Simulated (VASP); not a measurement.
# LaPdPb (P-62m) in VASP: single point with PBEsol

Aim: the single point of LaPdPb with PBEsol.

Everything below comes from runs of VASP 6.6.1. Logs are shortened: lines on timing, memory, paths and dates and some standing lists are left out, and cuts for length are marked.

### 1 The cell of the first run

Symmetry: P-62m, No. 189, hexagonal system. The conventional cell has a = 7.747 Å, b = 7.747 Å, c = 4.183 Å, α = 90.00°, β = 90.00°, γ = 120.00°. Pb (site symmetry m2m) has 4 Pd at 2.87 to 2.94 Å and 6 La at 3.33 to 3.49 Å and 2 Pb at 3.40 Å within 3.8 Å. Within 4.2 Å of La (site symmetry m2m) lie 5 Pd at 3.14 to 3.20 Å and 6 Pb at 3.33 to 3.49 Å and 6 La at 4.05 to 4.18 Å. Within 3.9 Å of Pd (site symmetry -6) lie 3 Pb at 2.94 Å and 6 La at 3.14 Å. Pd (site symmetry -62m) has 6 Pb at 2.87 Å and 3 La at 3.20 Å within 3.8 Å.

### 2 Single point, PBEsol

Input file INCAR:

```
PREC = Accurate
ENCUT = 520
EDIFF = 1E-7
ISMEAR = -1
SIGMA = 0.011
LREAL = F
LASPH = T
NELM = 60
ALGO = Normal
ISIF = 2
LWAVE = F
LCHARG = F
GGA = PS
NBANDS = 62
```

Input file KPOINTS:

```
regular mesh
0
Gamma
  5 5 7
```

Input file POSCAR:

```
LaPdPb
1.0
    3.8735238536      6.7091401188      0.0000000000
   -3.8735238536      6.7091401188      0.0000000000
    0.0000000000      0.0000000000      4.1833024208
Pb La Pd
3 3 3
Direct
    0.2532379419      0.7467620581      0.5000000000
    0.7467620581      0.0000000000      0.5000000000
    0.0000000000      0.2532379419      0.5000000000
    0.5868740617      0.4131259383      0.0000000000
    0.4131259383      0.0000000000      0.0000000000
    0.0000000000      0.5868740617      0.0000000000
    0.3333333333      0.3333333333      0.5000000000
    0.6666666667      0.6666666667      0.5000000000
    0.0000000000      0.0000000000      0.0000000000
```

Potentials or basis: VASP PAW PBE potentials, release 64 (Pb_d, La, Pd).

Command:

```sh
> cat potpaw_PBE.64/Pb_d/POTCAR potpaw_PBE.64/La/POTCAR potpaw_PBE.64/Pd/POTCAR > POTCAR
> mpirun -np 1 vasp_std > vasp.out
```

OUTCAR:

```text
PREC = Accurate
   ENCUT = 520
   EDIFF = 1E-7
   ISMEAR = -1
   LREAL = F
   LASPH = T
   NELM = 60
   ISIF = 2
   GGA = PS

 ion  position               nearest neighbor table
   1  0.253  0.747  0.500-   9 2.87   9 2.87   7 2.94   8 2.94   4 3.33   4 3.33   3 3.40   2 3.40
                             5 3.49   6 3.49   5 3.49   6 3.49
   2  0.747  0.000  0.500-   9 2.87   9 2.87   8 2.94   7 2.94   5 3.33   5 3.33   1 3.40   3 3.40
                             6 3.49   6 3.49   4 3.49   4 3.49
   3  0.000  0.253  0.500-   9 2.87   9 2.87   7 2.94   8 2.94   6 3.33   6 3.33   1 3.40   2 3.40
                             5 3.49   5 3.49   4 3.49   4 3.49
   4  0.587  0.413  0.000-   7 3.14   8 3.14   7 3.14   8 3.14   9 3.20   1 3.33   1 3.33   2 3.49
                             3 3.49   2 3.49   3 3.49
   5  0.413  0.000  0.000-   7 3.14   7 3.14   8 3.14   8 3.14   9 3.20   2 3.33   2 3.33   3 3.49
                             3 3.49   1 3.49   1 3.49
   6  0.000  0.587  0.000-   8 3.14   8 3.14   7 3.14   7 3.14   9 3.20   3 3.33   3 3.33   2 3.49
                             2 3.49   1 3.49   1 3.49
   7  0.333  0.333  0.500-   3 2.94   2 2.94   1 2.94   5 3.14   5 3.14   6 3.14   6 3.14   4 3.14
                             4 3.14
   8  0.667  0.667  0.500-   2 2.94   3 2.94   1 2.94   6 3.14   6 3.14   5 3.14   5 3.14   4 3.14
                             4 3.14
   9  0.000  0.000  0.000-   1 2.87   1 2.87   3 2.87   2 2.87   2 2.87   3 2.87   4 3.20   6 3.20
                             5 3.20

  LATTYP: Found a hexagonal cell.
 ALAT       =     7.7470477072
 C/A-ratio  =     0.5399866606

  Lattice vectors:

 A1 = (   3.8735238536,  -6.7091401188,   0.0000000000)
 A2 = (   3.8735238536,   6.7091401188,   0.0000000000)
 A3 = (   0.0000000000,   0.0000000000,   4.1833024208)

Analysis of symmetry for initial positions (statically):
=====================================================================
 Subroutine PRICEL returns:
 Original cell was already a primitive cell.

 Routine SETGRP: Setting up the symmetry group for a
 hexagonal supercell.

 Subroutine GETGRP returns: Found 12 space group operations
 (whereof 12 operations were pure point group operations)
 out of a pool of 24 trial point group operations.

The static configuration has the point symmetry D_3h.

Analysis of symmetry for dynamics (positions and initial velocities):
=====================================================================
 Subroutine PRICEL returns:
 Original cell was already a primitive cell.
[... 123 lines left out ...]
   ISIF   =      2    stress and relaxation
   ISYM   =      2    0-nonsym 1-usesym 2-fastsym
   POTIM  = 0.5000    time-step for ionic-motion
   TEBEG  =    0.0;   TEEND  =   0.0 temperature during run
   PSTRESS=    0.0 pullay stress
   NELECT =     105.0000    total number of electrons
   NUPDOWN=      -1.0000    fix difference up-down
   EMIN   =  10.00;   EMAX   =-10.00  energy-range for DOS
   EFERMI =   0.00;   METHOD = LEGACY
   ISMEAR =    -1;   SIGMA  =   0.01  broadening in eV -4-tet -1-fermi 0-gaus
   EFERMI_NEDOS =   21; number of points for ismear=-14 and -15
   IALGO  =     38    algorithm
   IMIX   =      4    mixing-type and parameters
     AMIX     =   0.40;   BMIX     =  1.00
     AMIX_MAG =   1.60;   BMIX_MAG =  1.00
  volume/ion in A,a.u.               =      24.16       163.03
  Fermi-wavevector in a.u.,A,eV,Ry     =   1.284391  2.427146 22.444979  1.649659
  Thomas-Fermi vector in A             =   2.416587
   LORBIT       =      0    0 simple, 1 ext, 2 COOP (PROOUT), +10 PAW based schemes
   GGA     = PS    functional components
   LHFCALC =     F    Hartree Fock is set to
   AEXX    =    0.0000 exact exchange contribution
   IVDW    =     0    specifies the selected vdW correction
   LEPSILON=     F    determine dielectric tensor
   LRPA    =     F    only Hartree local field effects (RPA)
 non-spin polarized calculation
  energy-cutoff  :      520.00
  volume of cell :      217.43
 maximum number of plane-waves:      5879
 NGX is ok and might be reduce to    60
   NGX = 29   NGY = 29   NGZ = 15

 number of electron     105.0000005 magnetization

 Free energy of the ion-electron system (eV)
  ---------------------------------------------------
  ext. energy  EPLUGINS =         0.00000000
  ---------------------------------------------------
  free energy    TOTEN  =       -52.94808026 eV

  energy without entropy =      -52.94689227  energy(sigma->0) =      -52.94748626

 E-fermi :   9.3512     XC(G=0): -11.2221

 val. band max:        9.3491359118   @ k =  -0.4000   0.2000   0.4286
 cond. band min:       9.3955411888   @ k =   0.0000   0.0000   0.1429
 fundamental gap:      0.0464052770
 Fermi energy:         9.3511705427

 k-point     1 :       0.0000    0.0000    0.0000
  band No.  band energies     occupation
      1     -23.3467      2.00000
      2     -23.3011      2.00000
      3     -23.3011      2.00000
      4      -7.5269      2.00000
      5      -7.4886      2.00000
      6      -7.4756      2.00000
[... 1289 lines left out ...]
     61      11.2968      0.00000
     62      11.3119      0.00000

------------------------ aborting loop because EDIFF is reached ----------------------------------------

  FORCE on cell =-STRESS in cart. coord.  units (eV):
  Direction    XX          YY          ZZ          XY          YZ          ZX
  --------------------------------------------------------------------------------------
  -------------------------------------------------------------------------------------
  Total       -0.0830520     -0.0830520     -0.1438138     -0.0000000      0.0000000      0.0000000
  in kB       -0.6119817     -0.6119817     -1.0597144     -0.0000000      0.0000000      0.0000000
  external PRESSURE =      -0.7612259 kB  Pullay stress =       0.0000000 kB

 VOLUME and BASIS-vectors are now :
 -----------------------------------------------------------------------------
  energy-cutoff  :      520.00
  volume of cell :      217.43
      direct lattice vectors                 reciprocal lattice vectors
     3.873523854  6.709140119  0.000000000     0.129081430  0.074525199  0.000000000
    -3.873523854  6.709140119  0.000000000    -0.129081430  0.074525199  0.000000000
     0.000000000  0.000000000  4.183302421     0.000000000  0.000000000  0.239045591

 POSITION                                       TOTAL-FORCE (eV/Angst)
 -----------------------------------------------------------------------------------
     -1.91168      6.70914      2.09165         0.001001     -0.000000      0.000000
      2.89260      5.01013      2.09165        -0.000500     -0.000867     -0.000000
     -0.98092      1.69901      2.09165        -0.000500      0.000867     -0.000000
      0.67302      6.70914      0.00000         0.003911     -0.000000      0.000000
      1.60025      2.77172      0.00000        -0.001955     -0.003387      0.000000
     -2.27327      3.93742      0.00000        -0.001955      0.003387     -0.000000
      0.00000      4.47276      2.09165         0.000000     -0.000000      0.000000
      0.00000      8.94552      2.09165         0.000000     -0.000000      0.000000
      0.00000      0.00000      0.00000         0.000000     -0.000000      0.000000
 -----------------------------------------------------------------------------------
    total drift:                               -0.000001      0.000000      0.000000

  FREE ENERGIE OF THE ION-ELECTRON SYSTEM (eV)
  ---------------------------------------------------
  free  energy   TOTEN  =       -52.9480802559 eV

  energy  without entropy=      -52.9468922689  energy(sigma->0) =      -52.94748626
```

OSZICAR:

```text
N       E                     dE             d eps       ncg     rms          rms(c)
DAV:   1     0.132898022334E+04    0.13290E+04   -0.41502E+04  2504   0.251E+03
DAV:   2     0.352055729034E+03   -0.97692E+03   -0.93343E+03  2480   0.534E+02
DAV:   3     0.318221657011E+02   -0.32023E+03   -0.31276E+03  3424   0.304E+02
[... 12 lines left out ...]
DAV:  16    -0.529480767276E+02   -0.14877E-04   -0.13255E-04  4944   0.513E-02    0.317E-03
DAV:  17    -0.529480786465E+02   -0.19189E-05   -0.20770E-05  4704   0.260E-02    0.147E-03
DAV:  18    -0.529480795190E+02   -0.87253E-06   -0.69824E-06  4016   0.114E-02    0.148E-03
DAV:  19    -0.529480802012E+02   -0.68218E-06   -0.53977E-06  4344   0.102E-02    0.831E-04
DAV:  20    -0.529480802559E+02   -0.54770E-07   -0.84274E-07  2928   0.648E-03
   1 F= -.52948080E+02 E0= -.52947486E+02  d E =-.118799E-02
```

It took 20 min on 1 thread of Intel Xeon 8259CL, shared host; peak memory 0.46 GiB.

Results:

| Item | Value |
| --- | --- |
| Free energy | -52.9481 eV |
| Pressure | -0.1 GPa |
| Largest force | 0.004 eV/Å |
| Band gap on the k mesh | zero (an odd number of electrons rules out a gap without spin polarisation) |

Forces in eV/Å, atoms in the order of the input:
```
Pb   0.001  0.000  0.000
Pb  -0.001 -0.001  0.000
Pb  -0.001  0.001  0.000
La   0.004  0.000  0.000
La  -0.002 -0.003  0.000
La  -0.002  0.003  0.000
Pd   0.000  0.000  0.000
Pd   0.000  0.000  0.000
Pd   0.000  0.000  0.000
```

Caveat: the PAW data sets were made with another functional, which shifts forces and pressure a little; spin-orbit coupling is left out, which moves the levels of the heavy elements.
